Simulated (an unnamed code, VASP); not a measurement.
# ZnO: VASP beside the unnamed code

One calculation is typed for both programs; each brings its own data sets. How far apart do they land? The structure shown is the end of the unnamed-code relaxation below.

Program: the unnamed code. Level of theory: plane waves, with VASP 6.6.1 beside it; PBEsol. Results are calculated unless marked as measured.

## 1. Starting point

Symmetry: P6_3mc, No. 186, hexagonal system. The conventional cell has a = 3.197 Å, b = 3.197 Å, c = 5.158 Å, α = 90.00°, β = 90.00°, γ = 120.00°. Zn has 4 O at 1.95 to 1.96 Å nearest. O has 4 Zn at 1.95 to 1.96 Å nearest. Farther neighbours and most contacts between anions are not listed.

## 2. The unnamed code: relaxation, PBEsol

The unnamed code runs on its PAW soft_1 files.

This run makes the geometry at which the two programs are then compared.

input.yaml reads:

```yaml
crystal:
  lattice:
    - [3.2308173737, 0.0, 0.0]
    - [-1.6154086869, 2.7979699206, 0.0]
    - [0.0, 0.0, 5.2153227679]
  atoms:
    - { symbol: Zn, position: [0.3333333333, 0.6666666667, -0.0004635827] }
    - { symbol: Zn, position: [0.6666666667, 0.3333333333, 0.4995364173] }
    - { symbol: O, position: [0.6666666667, 0.3333333333, 0.1206051027] }
    - { symbol: O, position: [0.3333333333, 0.6666666667, 0.6206051027] }
kpoints:
  mp_grid: { grid: [10, 10, 6] }
scf:
  occupations: { method: fermi_dirac, width: 0.02 }
hamiltonian:
  xc: pbesol
  pseudopotentials: { kind: paw, paw: { folder: soft_1 }, xc_functional: pbe }
basis:
  ecutwfc: 600
output:
  forces: true
  stress: true
relax:
  f_tol: 0.005
  max_steps: 70
  cell: { stress_tol: 0.02, p_target: 5 }
```

The run is started by

```sh
$ dft run input.yaml --threads 4 --pin off --max-ram 10240MiB --backend cpu --events-out ev --progress --plain --runs-dir out
```

Numbers of over 12 decimals in the logs are rounded to 6 here.

The log of the run:

```text
Engine: dft, aarch64-unknown-linux-gnu
Pseudopotentials: kind: paw
Pseudopotential: Zn, paw, valence charge 12, recommended cutoff 420 eV (normal), soft_1/Zn.paw
Pseudopotential: O, paw, valence charge 6, recommended cutoff 420 eV (normal), soft_1/O.paw
Functional definition: PBEsol
  exchange = pbesol_x
  correlation = pbesol_c
Crystal: 4 atoms, lattice volume = 47.145 Å³
Basis set: ecut = 600 eV, 1557 PW (Γ), exchange–correlation on 54×54×90 points (8 copies of the dense FFT grid, shifted against one another)
Bands: 22, of which v1, the nominal top of the filled ones, is band 18 counted from 1 (17 counted from 0)
Symmetry: 12 space group operations
Space group: P63mc (ITA 186), of the structure as read, at distance tolerance 3.6e-5 Å
k-points: 56 of 600 (time reversal used)
Non-local potential: Zn, projectors of the file, l = 0: 2, l = 1: 2, l = 2: 3, l = 3: 1
Non-local potential: O, projectors of the file, l = 0: 2, l = 1: 2, l = 2: 1
PAW form: soft (Blöchl's): semilocal exchange-correlation on the pseudo side does not see the compensation charge
PAW frozen core: Zn, regenerated for the run's functional, and the local potential with it (the file was generated under x = pbe(κ = 0.804, μ = 0.219515), c = pbe(β = 0.066725))
PAW frozen core: O, regenerated for the run's functional, and the local potential with it (the file was generated under x = pbe(κ = 0.804, μ = 0.219515), c = pbe(β = 0.066725))
PAW one-centre angular grid: Zn, 590 points (default); XC on 64 Gauss nodes
PAW one-centre angular grid: O, 110 points (default); XC on 64 Gauss nodes
Initial density: superposition of atomic densities (chi_scale 0.1, normalization cell, long waves kept (reshape's long-wave potential 0.00 eV rms))
Initial wavefunctions: pseudopotential atomic-orbital guess
Functional: x = pbesol(κ = 0.804, μ = 0.123457), c = pbesol(β = 0.046)
SCF iter   1: F=—  HF=-7685.216257 eV  |F-HF|=—  |Δ(HF+E_count)|=         —  Δρ=1.12e-1  dr2=3.10e0  ethr=3.10e-3  ⟨swp⟩=6.1  Hψ=6404  notcnv=0
preconditioner: auto → Resta (q_TF=auto, 2.608 Å⁻¹)  ε∞=6.5  [insulator: Δε(μ)=1.081 eV  Ē_g=13.846 eV  σ=0.020 eV  W_gap=1.00  n_scr=22 (ndim 8)  ℏωp=32.4 eV  f_vac=0.000  D(μ)=0.00/eV (n_scr^D=0)  ε∞_Penn≈6.5]
SCF iter   2: F=—  HF=-7684.388223 eV  |F-HF|=—  |Δ(HF+E_count)|=   8.28e-1  Δρ=2.42e-2  dr2=1.99e-1  ethr=3.10e-3  ⟨swp⟩=2.8  Hψ=2914  notcnv=0
SCF iter   3: F=—  HF=-7684.274795 eV  |F-HF|=—  |Δ(HF+E_count)|=   1.13e-1  Δρ=1.74e-2  dr2=1.24e-1  ethr=5.54e-4  ⟨swp⟩=2.0  Hψ=2800  notcnv=0
SCF iter   4: F=—  HF=-7684.269467 eV  |F-HF|=—  |Δ(HF+E_count)|=   5.33e-3  Δρ=7.72e-3  dr2=1.85e-2  ethr=3.45e-4  ⟨swp⟩=2.0  Hψ=2351  notcnv=0
SCF iter   5: F=—  HF=-7684.281011 eV  |F-HF|=—  |Δ(HF+E_count)|=   1.15e-2  Δρ=2.12e-3  dr2=2.83e-3  ethr=5.15e-5  ⟨swp⟩=2.7  Hψ=2866  notcnv=0
SCF iter   6: F=—  HF=-7684.281019 eV  |F-HF|=—  |Δ(HF+E_count)|=   7.99e-6  Δρ=9.04e-4  dr2=2.69e-4  ethr=7.85e-6  ⟨swp⟩=2.6  Hψ=2419  notcnv=0
SCF iter   7: F=—  HF=-7684.281156 eV  |F-HF|=—  |Δ(HF+E_count)|=   1.37e-4  Δρ=1.81e-4  dr2=8.07e-6  ethr=7.49e-7  ⟨swp⟩=2.3  Hψ=2126  notcnv=0
SCF iter   8: F=—  HF=-7684.281161 eV  |F-HF|=—  |Δ(HF+E_count)|=   5.45e-6  Δρ=2.86e-5  dr2=4.42e-7  ethr=2.24e-8  ⟨swp⟩=2.0  Hψ=2112  notcnv=0
SCF iter   9: F=-7684.281162 eV  HF=-7684.281162 eV  |F-HF|=5.85e-9  |Δ(HF+E_count)|=   4.08e-7  Δρ=4.65e-6  dr2=1.07e-8  ethr=2.78e-10  ⟨swp⟩=5.0  Hψ=5087  notcnv=0
SCF 1 converged in 9 iterations: F = -7684.281162 eV  dr2 = 1.07e-8
  greatest PAW one-centre occupation: 0.987 electrons in one spin orbital (limit 2), on the Zn atom at site 0 (counted from 0), in its partial waves of l = 2
relax step   1: F+E_penalty+E_count = -7684.28116187 eV  Δ(F+E_penalty+E_count) = +0.000e0 eV  max|allowed force component| = 4.567e-4 eV/Å  Δτ_max = 0.0000 Å  P = +0.000 GPa  Ω = 47.145 Å³  (9 SCF iters, dr2 threshold 1.00e-7 eV, accepted)
[...]
relax step   2: F+E_penalty+E_count = -7684.27470116 eV  Δ(F+E_penalty+E_count) = +6.461e-3 eV  max|allowed force component| = 1.266e-3 eV/Å  Δτ_max = 0.0005 Å  P = +2.640 GPa  Ω = 46.328 Å³  energy of the carried Pulay correction = +1.669e-4 eV  (6 SCF iters, dr2 threshold 4.00e-7 eV, accepted)
[...]
relax step   3: F+E_penalty+E_count = -7684.25781714 eV  Δ(F+E_penalty+E_count) = +1.688e-2 eV  max|allowed force component| = 1.797e-3 eV/Å  Δτ_max = 0.0002 Å  P = +5.129 GPa  Ω = 45.623 Å³  energy of the carried Pulay correction = +3.136e-4 eV  (6 SCF iters, dr2 threshold 4.00e-7 eV, accepted)
[...]
relax step   4: F+E_penalty+E_count = -7684.25895709 eV  Δ(F+E_penalty+E_count) = -1.140e-3 eV  max|allowed force component| = 2.550e-3 eV/Å  Δτ_max = 0.0002 Å  P = +4.996 GPa  Ω = 45.659 Å³  energy of the carried Pulay correction = +3.060e-4 eV  (4 SCF iters, dr2 threshold 6.72e-8 eV, accepted)
[...]
relax step   5: F+E_penalty+E_count = -7684.25864402 eV  Δ(F+E_penalty+E_count) = +3.131e-4 eV  max|allowed force component| = 2.530e-3 eV/Å  Δτ_max = 0.0000 Å  P = +4.996 GPa  Ω = 45.659 Å³  stress off target by 8.99e-3 GPa  SCF on the basis re-selected at this cell (its energy is not comparable with the rows above)  (8 SCF iters)
basis re-selected at this cell: Δ(F+E_penalty+E_count) = +3.131e-4 eV, ΔP = -0.000 GPa vs the last step (what re-selecting the basis moved, of the pressure what is left beyond the Pulay correction that the steps carried, after the strain that the cell walked since its last selection, with what the two solves' SCF thresholds leave and, on support functions, any second-order correction that the steps lacked; it is no m [...]
SCF converged after 8 iterations
Free energy (F): -7684.258644 eV
Harris-Foulkes:  -7684.258644 eV  (|F-HF|=2.73e-12)
Internal energy: -7684.258644 eV  (E = F + TS)
E sigma→0 (E₀):  -7684.258644 eV
Fermi energy:    8.044476 eV
--- Per-component energies (eV) ---
  E_band       = 75.419243
  E_kinetic    = 631.179364
  E_local      = -4377.147831  (includes V_loc(G=0)·N_el)
  E_nonlocal   = 1760.263345
  E_hartree    = 1639.958510
  E_xc         = -295.856179
  E_vxc        = -282.876420  (∫ρ·V_xc dr)
  E_paw        = -4040.170769  (= ΣΔE_a)
  E_vpaw       = -935.916624  (= ΣTr[D̂ρ^β])
  E_aug_tail   = 0.000403  (compensation charges beyond the density's cutoff)
  E_ewald      = -3004.150774
  E_core_change = 1.665288  (= ΣΔE_core)
  E_smearing   = -0.000000  (= −TS)
  E_closure    = 0.000000  (closes the sum)
  Σ components = -7684.258644   (vs F -7684.258644, Δ=0.00e0)
--- Forces (eV/Å), atoms counted from 1 ---
  atom   1  Zn     0.00000000    -0.00000000    -0.00253023
  atom   2  Zn     0.00000000     0.00000000    -0.00253023
  atom   3  O      0.00000000    -0.00000000     0.00253021
  atom   4  O      0.00000000     0.00000000     0.00253021
  max |Σ_I F_I| component: 4.82e-8 eV/Å
--- Stress (GPa, compression-positive) ---
        4.991010      -0.000000       0.000000
        0.000000       4.991010      -0.000000
        0.000000      -0.000000       5.004888
  P = ⅓ Tr σ = 4.9956 GPa (49.956 kbar)
--- Relaxed structure (4 steps of the walk, 4 accepted, 1 SCFs on fresh bases) ---
  F+E_penalty+E_count = -7684.25864402 eV   max|allowed force component| = 2.530e-3 eV/Å   (the final SCF, on the basis selected at the relaxed cell)
  cell:  # Å, volume = 45.6590 Å³
    - [3.197130, 2.8566535470696996e-11, 3.8399824518514844e-19]
    - [-1.598565, 2.768795, 2.0334778894274064e-18]
    - [6.198662936304919e-19, 4.1482150486188484e-18, 5.157923]
  atoms:
    - { symbol: Zn, position: [0.333333, 0.666667, -0.000366068] }
    - { symbol: Zn, position: [0.666667, 0.333333, 0.499634] }
    - { symbol: O, position: [0.666667, 0.333333, 0.120508] }
    - { symbol: O, position: [0.333333, 0.666667, 0.620508] }
```

Together with a second run for the bands (not shown), it took 19 s on 4 threads of Arm Neoverse V1, shared host.

In the SCF lines HF is the Harris–Foulkes energy and dr2 the Hartree energy of the density residual, in eV; the loop may stop once dr2 is under the threshold and the program's other checks hold. Hψ counts applications of the Hamiltonian.

## 3. VASP: single point, PBEsol, pair 1

The same cell, functional, mesh and smearing now go to VASP, with its own data sets.

Lines of VASP's logs that name or quote its potential files are left out.

INCAR reads:

```
SYSTEM = ZnO
PREC = Accurate
ENCUT = 600
EDIFF = 1E-06
NELM = 120
ISMEAR = -1
SIGMA = 0.02
LREAL = .FALSE.
ALGO = Normal
GGA = PS
NBANDS = 24
LORBIT = 11
LWAVE = .FALSE.
LCHARG = .FALSE.
ISIF = 2
LASPH = .TRUE.
GGA_COMPAT = .FALSE.
EFERMI = MIDGAP
KPAR = 2
```

POSCAR reads:

```
ZnO
1.0
    3.1971296522      0.0000000000      0.0000000000
   -1.5985648261      2.7687954980      0.0000000000
    0.0000000000      0.0000000000      5.1579232075
Zn O
2 2
Direct
    0.3333333333      0.6666666667      0.9996339323
    0.6666666667      0.3333333333      0.4996339323
    0.6666666667      0.3333333333      0.1205075877
    0.3333333333      0.6666666667      0.6205075877
```

KPOINTS reads:

```
Automatic mesh
0
Gamma
10 10 6
0 0 0
```

PAW data sets: Zn and O (PBE family, release 64).

The run is started by

```sh
$ mpirun -np 2 vasp_std
```

The log of the run:

```text
[banner, memory and clock lines left out]
running    2 mpi-ranks, on    1 nodes
 distrk:  each k-point on    1 cores,    2 groups
 distr:  one band on    1 cores,    1 groups

 POSCAR found type information on POSCAR ZnO
 POSCAR found :  2 types and       4 ions
|                                                                             |
|               ----> ADVICE to this user running VASP <----                  |
|                                                                             |
|     You enforced a specific xc type in the INCAR file but a different       |
|     [... a line on the potential file left out ...]
|     I HOPE YOU KNOW WHAT YOU ARE DOING!                                     |
|                                                                             |

 LDA part: xc-table for (Slater+PW92), standard interpolation
 POSCAR, INCAR and KPOINTS ok, starting setup
 FFT: planning ... GRIDC
 FFT: planning ... GRID_SOFT
 FFT: planning ... GRID
 WAVECAR not read
 entering main loop
       N       E                     dE             d eps       ncg     rms          rms(c)
DAV:   1     0.298305874930E+03    0.29831E+03   -0.20244E+04  2728   0.242E+03
DAV:   2     0.699211838830E+01   -0.29131E+03   -0.27634E+03  2928   0.451E+02
DAV:   3    -0.217303272831E+02   -0.28722E+02   -0.28483E+02  3096   0.147E+02
DAV:   4    -0.221875727091E+02   -0.45725E+00   -0.45695E+00  3040   0.192E+01
DAV:   5    -0.221904075300E+02   -0.28348E-02   -0.28348E-02  3128   0.144E+00    0.150E+01
DAV:   6    -0.192752294504E+02    0.29152E+01   -0.75811E+00  4704   0.647E+01    0.982E+00
DAV:   7    -0.194248289067E+02   -0.14960E+00   -0.24003E+00  2760   0.168E+01    0.573E+00
DAV:   8    -0.194278962915E+02   -0.30674E-02   -0.56226E-01  4032   0.752E+00    0.161E+00
DAV:   9    -0.193794539091E+02    0.48442E-01   -0.10863E-01  4168   0.629E+00    0.340E-01
DAV:  10    -0.193817570853E+02   -0.23032E-02   -0.42367E-02  2760   0.149E+00    0.128E-01
DAV:  11    -0.193816879118E+02    0.69173E-04   -0.11966E-03  3728   0.547E-01    0.285E-02
DAV:  12    -0.193817177141E+02   -0.29802E-04   -0.13094E-04  3352   0.251E-01    0.152E-02
DAV:  13    -0.193817179834E+02   -0.26934E-06   -0.14763E-05  3256   0.108E-01    0.744E-03
DAV:  14    -0.193817182853E+02   -0.30183E-06   -0.41971E-06  2840   0.236E-02
   1 F= -.19381718E+02 E0= -.19381718E+02  d E =-.463376E-10
```

Parts of OUTCAR (step 3):

```text
ion  position               nearest neighbor table
   1  0.333  0.667  1.000-   3 1.95   3 1.95   3 1.95   4 1.96
   2  0.667  0.333  0.500-   4 1.95   4 1.95   4 1.95   3 1.96
   3  0.667  0.333  0.121-   1 1.95   1 1.95   1 1.95   2 1.96
   4  0.333  0.667  0.621-   2 1.95   2 1.95   2 1.95   1 1.96

  LATTYP: Found a hexagonal cell.
 ALAT       =     3.1971296522
 C/A-ratio  =     1.6132981044

 Subroutine GETGRP returns: Found 12 space group operations
 (whereof  6 operations were pure point group operations)

The static configuration has the point symmetry C_3v.
 The point group associated with its full space group is C_6v.

 Found     56 irreducible k-points:

   k-points           NKPTS =     56   k-points in BZ     NKDIM =     56   number of bands    NBANDS=     24

   dimension x,y,z NGX =    28 NGY =   28 NGZ =   42
   dimension x,y,z NGXF=    56 NGYF=   56 NGZF=   84

   ENCUT  =  600.0 eV  44.10 Ry    6.64 a.u.   6.39  6.39 10.30*2*pi/ulx,y,z

   NELECT =      36.0000    total number of electrons

 k-points in reciprocal lattice and weights: Automatic mesh
   0.00000000  0.00000000  0.00000000       0.002
   0.10000000  0.00000000  0.00000000       0.010
   0.20000000  0.00000000  0.00000000       0.010
   0.30000000  0.00000000  0.00000000       0.010
   0.40000000  0.00000000  0.00000000       0.010
   0.50000000  0.00000000  0.00000000       0.005
   0.10000000  0.10000000  0.00000000       0.010
   0.20000000  0.10000000  0.00000000       0.020
   0.30000000  0.10000000  0.00000000       0.020
[...]
0.40000000  0.20000000  0.50000000       0.010
   0.30000000  0.30000000  0.50000000       0.010

 average (electrostatic) potential at core
       1 -35.3320       2 -35.3320       3 -72.9539       4 -72.9539

 E-fermi :   1.8095

 k-point     1 :       0.0000    0.0000    0.0000
  band No.  band energies     occupation
    ...
     14       0.5915      2.00000
     15       0.5915      2.00000
     16       1.3367      2.00000
     17       1.4418      2.00000
     18       1.4418      2.00000
     19       2.1772      0.00000
     20       6.7080      0.00000
     21       9.6498      0.00000
     22      14.4261      0.00000
     23      14.4261      0.00000
    ...

 k-point     2 :       0.1000    0.0000    0.0000
  band No.  band energies     occupation
    ...
     14       0.2115      2.00000
     15       0.4489      2.00000
     16       0.8166      2.00000
     17       1.2670      2.00000
     18       1.3651      2.00000
     19       2.9384      0.00000
     20       7.1432      0.00000
     21       9.6352      0.00000
     22      13.3687      0.00000
     23      14.5325      0.00000
    ...

 k-point     3 :       0.2000    0.0000    0.0000
  band No.  band energies     occupation
    ...
     14      -0.6819      2.00000
     15       0.0622      2.00000
     16       0.0770      2.00000
     17       1.0496      2.00000
     18       1.1550      2.00000
     19       4.0818      0.00000
     20       8.1189      0.00000
     21       9.5760      0.00000
     22      11.7756      0.00000
     23      13.7157      0.00000
    ...

  Total        1.6256553      1.6256553      1.6363949      0.0000000      0.0000000     -0.0000000
  in kB       57.0444032     57.0444032     57.4212567      0.0000000      0.0000000     -0.0000000
  external PRESSURE =      57.1700210 kB  Pullay stress =       0.0000000 kB

  energy-cutoff  :      600.00
  volume of cell :       45.66
      direct lattice vectors                 reciprocal lattice vectors
     3.197129652  0.000000000  0.000000000     0.312780559  0.180583940  0.000000000
    -1.598564826  2.768795498  0.000000000     0.000000000  0.361167880  0.000000000
     0.000000000  0.000000000  5.157923207     0.000000000  0.000000000  0.193876481

 POSITION                                       TOTAL-FORCE (eV/Angst)
 -----------------------------------------------------------------------------------
     -0.00000      1.84586      5.15604         0.000000     -0.000000     -0.003412
      1.59856      0.92293      2.57707        -0.000000      0.000000     -0.003412
      1.59856      0.92293      0.62157         0.000000     -0.000000      0.003412
     -0.00000      1.84586      3.20053         0.000000      0.000000      0.003412
 -----------------------------------------------------------------------------------
    total drift:                               -0.000000      0.000000      0.001301

  FREE ENERGIE OF THE ION-ELECTRON SYSTEM (eV)
  ---------------------------------------------------
  free  energy   TOTEN  =       -19.3817182853 eV

  energy  without entropy=      -19.3817182852  energy(sigma->0) =      -19.38171829

 total charge
# of ion       s       p       d       tot
------------------------------------------
    1        0.475   0.534   9.919  10.928
    2        0.475   0.534   9.919  10.928
    3        1.540   3.463   0.000   5.003
    4        1.540   3.463   0.000   5.003
--------------------------------------------------
tot          4.030   7.993  19.839  31.862

[... 3 further parts left out ...]
```

The run ends at a pressure of 5.72 GPa, with forces up to 0.0034 eV/Å.

## 4. Differences

Known differences besides the potentials themselves: the unnamed code makes its cores anew for this functional, VASP keeps those of its PBE data sets; the unnamed code's pressure holds a Pulay correction, VASP's none. Total energies have different zeros and are not compared.

Both answers:

| quantity | unnamed code | VASP | difference |
| --- | --- | --- | --- |
| pressure (GPa) | 5.00 | 5.72 | -0.72 |
| gap on the k mesh (eV) | 0.747 | 0.735 | +0.012 |

A gap on the mesh is an upper bound, since the band edges may lie between its points.

## 5. The unnamed code: relaxation, PBEsol

This run makes the geometry at which the two programs are then compared. The cell compared in this pair holds 48.55 Å³, against 45.66 Å³ for the pair before.

The structure compared here is the end of the unnamed-code relaxation.

Edit input.yaml of step 2 so:

```diff
@@ -25,2 +25,2 @@
   max_steps: 70
-  cell: { stress_tol: 0.02, p_target: 5 }
+  cell: { stress_tol: 0.02, p_target: -4 }
```

The run is started by

```sh
$ dft run input.yaml --threads 4 --pin off --max-ram 10240MiB --backend cpu --events-out ev --progress --plain --runs-dir out
```

The log of the run:

```text
[...]
Crystal: 4 atoms, lattice volume = 47.145 Å³
Basis set: ecut = 600 eV, 1557 PW (Γ), exchange–correlation on 54×54×90 points (8 copies of the dense FFT grid, shifted against one another)
Bands: 22, of which v1, the nominal top of the filled ones, is band 18 counted from 1 (17 counted from 0)
Symmetry: 12 space group operations
[...]
k-points: 56 of 600 (time reversal used)
[...]
cell:  # Å, volume = 48.5500 Å³
    - [3.262148, 2.9147475246458005e-11, -3.571261492484672e-19]
    - [-1.631074, 2.825103, -1.8848227184605196e-18]
    - [-5.764882138627516e-19, -3.846082413680625e-18, 5.268066]
  atoms:
    - { symbol: Zn, position: [0.333333, 0.666667, -0.000527247] }
    - { symbol: Zn, position: [0.666667, 0.333333, 0.499473] }
    - { symbol: O, position: [0.666667, 0.333333, 0.120669] }
    - { symbol: O, position: [0.333333, 0.666667, 0.620669] }
[key lines of the parts left out:]
SCF converged after 8 iterations
Free energy (F): -7684.263166 eV
Fermi energy:    7.069125 eV
P = ⅓ Tr σ = -3.9970 GPa (-39.970 kbar)
```

Together with a second run for the bands (not shown), it took 18 s on 4 threads of Arm Neoverse V1, shared host.

(Continued in part 2 of 2.)

[Lines on the potential files, build, host, timing and source positions are cut from VASP's logs without a mark.]

[Logs are printed without paths, hosts, clocks, repeated set-up lines and the standing remarks that a program may print on its own settings, such as how far it seeks lower states.]

[Hosts, paths, dates, database ids (printed as entryN), source tags and the programs' standing remarks are cut or masked in the printed files.]

[VASP runs that did not converge can be left out without a line of their own.]
